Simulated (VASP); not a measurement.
Output of a VASP run:

File OUTCAR:
```
 ion  position               nearest neighbor table
   1  0.250  0.250  0.349-   2 2.85   3 2.85   3 2.85   2 2.85   7 2.85   8 2.85   5 2.85   6 2.85
  LATTYP: Found a simple tetragonal cell.
 ALAT       =     5.7074358814
 C/A-ratio  =     3.5049798649
 Subroutine PRICEL returns following result:
  LATTYP: Found a simple tetragonal cell.
 ALAT       =     2.8537179407
 C/A-ratio  =     7.0099597299
 Subroutine GETGRP returns: Found 16 space group operations
The static configuration has the point symmetry C_4v.
 The point group associated with its full space group is D_4h.
The dynamic configuration has the point symmetry C_4v.
 Subroutine INISYM returns: Found 16 space group operations
 Subroutine IBZKPT returns following result:
 Found      6 irreducible k-points:

 Following reciprocal coordinates:
            Coordinates               Weight
  0.000000  0.000000  0.000000      1.000000
  0.200000  0.000000  0.000000      4.000000
  0.400000  0.000000  0.000000      4.000000
  0.200000  0.200000  0.000000      4.000000
  0.400000  0.200000  0.000000      8.000000
  0.400000  0.400000  0.000000      4.000000
   k-points           NKPTS =      6   k-points in BZ     NKDIM =      6   number of bands    NBANDS=     33
   number of dos      NEDOS =    301   number of ions     NIONS =     16
   total plane-waves  NPLWV =  76832
   dimension x,y,z NGX =    28 NGY =   28 NGZ =   98
   dimension x,y,z NGXF=    56 NGYF=   56 NGZF=  196
   ions per type =              16
   PREC   = normal    normal or accurate (medium, high low for compatibility)
   ISTART =      0    job   : 0-new  1-cont  2-samecut
   ICHARG =      2    charge: 1-file 2-atom 10-const
   ISPIN  =      1    spin polarized calculation?
   LNONCOLLINEAR =      F non collinear calculations
   LSORBIT =      F    spin-orbit coupling
   INIWAV =      1    electr: 0-lowe 1-rand  2-diag
   ENCUT  =  400.0 eV  29.40 Ry    5.42 a.u.   9.31  9.31 32.62*2*pi/ulx,y,z
   NELM   =    100;   NELMIN=  4; NELMDL= -5     # of ELM steps
   EDIFF  = 0.1E-04   stopping-criterion for ELM
   LREAL  =      F    real-space projection
   NLSPLINE    = F    spline interpolate recip. space projectors
   LMAXMIX     =    2 max onsite mixed and CHGCAR
   VOSKOWN=      0    Vosko Wilk Nusair interpolation
   EDIFFG = -.3E-01   stopping-criterion for IOM
   NSW    =     50    number of steps for IOM
   NBLOCK =      1;   KBLOCK =     50    inner block; outer block
   IBRION =      2    ionic relax: 0-MD 1-quasi-New 2-CG
   NFREE  =      1    steps in history (QN), initial steepest desc. (CG)
   ISIF   =      2    stress and relaxation
   ISYM   =      2    0-nonsym 1-usesym 2-fastsym
   TEIN   =    0.0    initial temperature
   TEBEG  =    0.0;   TEEND  =   0.0 temperature during run
   SMASS  =  -3.00    Nose mass-parameter (am)
   PSTRESS=    0.0 pullay stress
   NELECT =      48.0000    total number of electrons
   EFERMI =   0.00;   METHOD = LEGACY
   ISMEAR =     1;   SIGMA  =   0.10  broadening in eV -4-tet -1-fermi 0-gaus
   IALGO  =     38    algorithm
   LDIAG  =      T    sub-space diagonalisation (order eigenvalues)
   IMIX   =      4    mixing-type and parameters
     AMIX     =   0.40;   BMIX     =  1.00
     AMIX_MAG =   1.60;   BMIX_MAG =  1.00
     AMIN     =   0.10
   GGA     = PE    functional components
   VOSKOWN =     0    Vosko Wilk Nusair interpolation
   LHFCALC =     F    Hartree Fock is set to
   LHFONE  =     F    Hartree Fock one center treatment
   AEXX    =    0.0000 exact exchange contribution
   IVDW    =     0    specifies the selected vdW correction
   LEPSILON=     F    determine dielectric tensor
   LRPA    =     F    only Hartree local field effects (RPA)
  energy-cutoff  :      400.00
  volume of cell :      651.64
      direct lattice vectors                 reciprocal lattice vectors
     5.707435881  0.000000000  0.000000000     0.175210028  0.000000000  0.000000000
     0.000000000  5.707435881  0.000000000     0.000000000  0.175210028  0.000000000
     0.000000000  0.000000000 20.004447845     0.000000000  0.000000000  0.049988883
 k-point     1 :   0.0000 0.0000 0.0000  plane waves:   11869
...
```

**OSZICAR**
```
...
       N       E                     dE             d eps       ncg     rms          rms(c)
DAV:   1    -0.559519601942E+02   -0.42836E-01   -0.10700E+00   398   0.455E+00    0.317E-01
DAV:   2    -0.559547631382E+02   -0.28029E-02   -0.48419E-02   504   0.102E+00    0.108E-01
DAV:   3    -0.559549738267E+02   -0.21069E-03   -0.34705E-03   626   0.254E-01    0.115E-01
DAV:   4    -0.559550061910E+02   -0.32364E-04   -0.30376E-04   522   0.663E-02    0.562E-02
DAV:   5    -0.559549752829E+02    0.30908E-04   -0.14548E-04   425   0.476E-02    0.898E-03
DAV:   6    -0.559549787757E+02   -0.34928E-05   -0.22899E-05   380   0.219E-02
   3 F= -.55954979E+02 E0= -.55951491E+02  d E =-.680781E-01
       N       E                     dE             d eps       ncg     rms          rms(c)
DAV:   1    -0.559668744330E+02   -0.11899E-01   -0.42665E+00   397   0.906E+00    0.624E-01
DAV:   2    -0.559759137900E+02   -0.90394E-02   -0.20492E-01   479   0.203E+00    0.230E-01
DAV:   3    -0.559767975818E+02   -0.88379E-03   -0.15214E-02   597   0.519E-01    0.229E-01
DAV:   4    -0.559769394197E+02   -0.14184E-03   -0.15725E-03   516   0.154E-01    0.108E-01
DAV:   5    -0.559768417918E+02    0.97628E-04   -0.65927E-04   459   0.988E-02    0.162E-02
DAV:   6    -0.559768526332E+02   -0.10841E-04   -0.10327E-04   508   0.447E-02    0.147E-02
DAV:   7    -0.559768867992E+02   -0.34166E-04   -0.25811E-05   344   0.162E-02    0.673E-03
DAV:   8    -0.559769175615E+02   -0.30762E-04   -0.44383E-06   244   0.922E-03    0.494E-03
DAV:   9    -0.559769862818E+02   -0.68720E-04   -0.11074E-05   299   0.926E-03    0.369E-03
DAV:  10    -0.559770050170E+02   -0.18735E-04   -0.10361E-06   236   0.534E-03    0.188E-03
DAV:  11    -0.559770247414E+02   -0.19724E-04   -0.12713E-06   235   0.473E-03    0.192E-03
DAV:  12    -0.559770337112E+02   -0.89698E-05   -0.51463E-07   234   0.339E-03
   4 F= -.55977034E+02 E0= -.55972526E+02  d E =-.901330E-01
       N       E                     dE             d eps       ncg     rms          rms(c)
DAV:   1    -0.559785149650E+02   -0.14902E-02   -0.19548E-01   400   0.194E+00    0.135E-01
DAV:   2    -0.559789701471E+02   -0.45518E-03   -0.91408E-03   479   0.441E-01    0.476E-02
DAV:   3    -0.559790141549E+02   -0.44008E-04   -0.68505E-04   619   0.110E-01    0.494E-02
DAV:   4    -0.559790199881E+02   -0.58332E-05   -0.53766E-05   482   0.288E-02
   5 F= -.55979020E+02 E0= -.55973822E+02  d E =-.921193E-01
       N       E                     dE             d eps       ncg     rms          rms(c)
DAV:   1    -0.559851241701E+02   -0.61100E-02   -0.17244E-01   398   0.162E+00    0.133E-01
DAV:   2    -0.559843695674E+02    0.75460E-03   -0.86287E-03   446   0.407E-01    0.533E-02
DAV:   3    -0.559842398474E+02    0.12972E-03   -0.11597E-03   540   0.124E-01    0.326E-02
DAV:   4    -0.559842497088E+02   -0.98614E-05   -0.83949E-05   467   0.422E-02
   6 F= -.55984250E+02 E0= -.55979345E+02  d E =-.522972E-02
       N       E                     dE             d eps       ncg     rms          rms(c)
DAV:   1    -0.559862570685E+02   -0.20172E-02   -0.19470E-01   398   0.173E+00    0.135E-01
DAV:   2    -0.559857548817E+02    0.50219E-03   -0.92331E-03   446   0.429E-01    0.560E-02
DAV:   3    -0.559856041650E+02    0.15072E-03   -0.11583E-03   540   0.129E-01    0.354E-02
DAV:   4    -0.559856096502E+02   -0.54852E-05   -0.92537E-05   474   0.441E-02
   7 F= -.55985610E+02 E0= -.55982044E+02  d E =-.658966E-02
```

### OUTCAR
```
------------------------ aborting loop because EDIFF is reached ----------------------------------------
  FORCE on cell =-STRESS in cart. coord.  units (eV):
  Direction    XX          YY          ZZ          XY          YZ          ZX
  --------------------------------------------------------------------------------------
  Total       -9.2630572     -9.2630572      0.0759461      0.0000000      0.0000000      0.0000000
  in kB      -22.7748895    -22.7748895      0.1867270      0.0000000      0.0000000      0.0000000
  external PRESSURE =     -15.1210173 kB  Pullay stress =       0.0000000 kB
  volume of cell :      651.64
      direct lattice vectors                 reciprocal lattice vectors
     5.707435881  0.000000000  0.000000000     0.175210028  0.000000000  0.000000000
     0.000000000  5.707435881  0.000000000     0.000000000  0.175210028  0.000000000
     0.000000000  0.000000000 20.004447845     0.000000000  0.000000000  0.049988883
 POSITION                                       TOTAL-FORCE (eV/Angst)
 -----------------------------------------------------------------------------------
      1.42686      1.42686      6.86474         0.000000     -0.000000      0.000162
      4.28058      1.42686      6.86474         0.000000     -0.000000      0.000162
      1.42686      4.28058      6.86474         0.000000      0.000000      0.000162
      4.28058      4.28058      6.86474        -0.000000     -0.000000      0.000162
      0.00000      0.00000      8.96299        -0.000000     -0.000000     -0.015988
      2.85372      0.00000      8.96299         0.000000      0.000000     -0.015988
      0.00000      2.85372      8.96299         0.000000      0.000000     -0.015988
      2.85372      2.85372      8.96299         0.000000     -0.000000     -0.015988
      1.42686      1.42686     11.04146        -0.000000      0.000000      0.015988
      4.28058      1.42686     11.04146        -0.000000      0.000000      0.015988
      1.42686      4.28058     11.04146        -0.000000     -0.000000      0.015988
      4.28058      4.28058     11.04146         0.000000      0.000000      0.015988
      5.70744      0.00000     13.13970         0.000000     -0.000000     -0.000162
      2.85372      0.00000     13.13970        -0.000000     -0.000000     -0.000162
      0.00000      2.85372     13.13970        -0.000000      0.000000     -0.000162
      2.85372      2.85372     13.13970         0.000000     -0.000000     -0.000162
 -----------------------------------------------------------------------------------
    total drift:                               -0.000000      0.000000      0.000000
  FREE ENERGIE OF THE ION-ELECTRON SYSTEM (eV)
  ---------------------------------------------------
  free  energy   TOTEN  =       -55.9856096502 eV

  energy  without entropy=      -55.9749126224  energy(sigma->0) =      -55.98204397

 reached required accuracy - stopping structural energy minimisation
```
(Selected blocks of OUTCAR.)

### POSCAR
```
Al16
1
    5.7074358814     0.0000000000     0.0000000000
    0.0000000000     5.7074358814     0.0000000000
    0.0000000000     0.0000000000    20.0044478447
Al
16
Direct
  0.2500000000   0.2500000000   0.3486920000
  0.7500000000   0.2500000000   0.3486920000
  0.2500000000   0.7500000000   0.3486920000
  0.7500000000   0.7500000000   0.3486920000
  0.0000000000   0.0000000000   0.4495640000
  0.5000000000   0.0000000000   0.4495640000
  0.0000000000   0.5000000000   0.4495640000
  0.5000000000   0.5000000000   0.4495640000
  0.2500000000   0.2500000000   0.5504360000
  0.7500000000   0.2500000000   0.5504360000
  0.2500000000   0.7500000000   0.5504360000
  0.7500000000   0.7500000000   0.5504360000
  0.0000000000   0.0000000000   0.6513080000
  0.5000000000   0.0000000000   0.6513080000
  0.0000000000   0.5000000000   0.6513080000
  0.5000000000   0.5000000000   0.6513080000
```

Write an INCAR and KPOINTS that could have produced this output.

Several could match; the one computed here: the input of the run itself, PBE GGA, plane waves, VASP's PBE PAW potentials (set 64).

File KPOINTS:
```
Automatic mesh
0
Gamma
5 5 1
0 0 0
```

INCAR:
```
NSW=50   ! most ionic steps
LASPH=.TRUE.
ENCUT=400
IBRION=2   ! conjugate gradients
ISMEAR=1
IDIPOL=3
NELMIN=4
PREC=Normal
ALGO=Normal   ! blocked Davidson
LWAVE=.TRUE.
EDIFF=1E-5   ! SCF stop (eV)
SIGMA=0.1   ! width (eV)
LDIPOL=.TRUE.
DIPOL=0.5 0.5 0.5
LCHARG=.FALSE.
NELM=100   ! most electronic steps
SYSTEM=Al16
LREAL=.FALSE.   ! projection in real space or not
EDIFFG=-0.03
GGA=PE   ! PBE
ISIF=2
```

POTCAR, in this order: Al (PBE.64 set). Program: vasp_std.

The cell is a thin slab with vacuum, built from Al (fcc): (100) face.
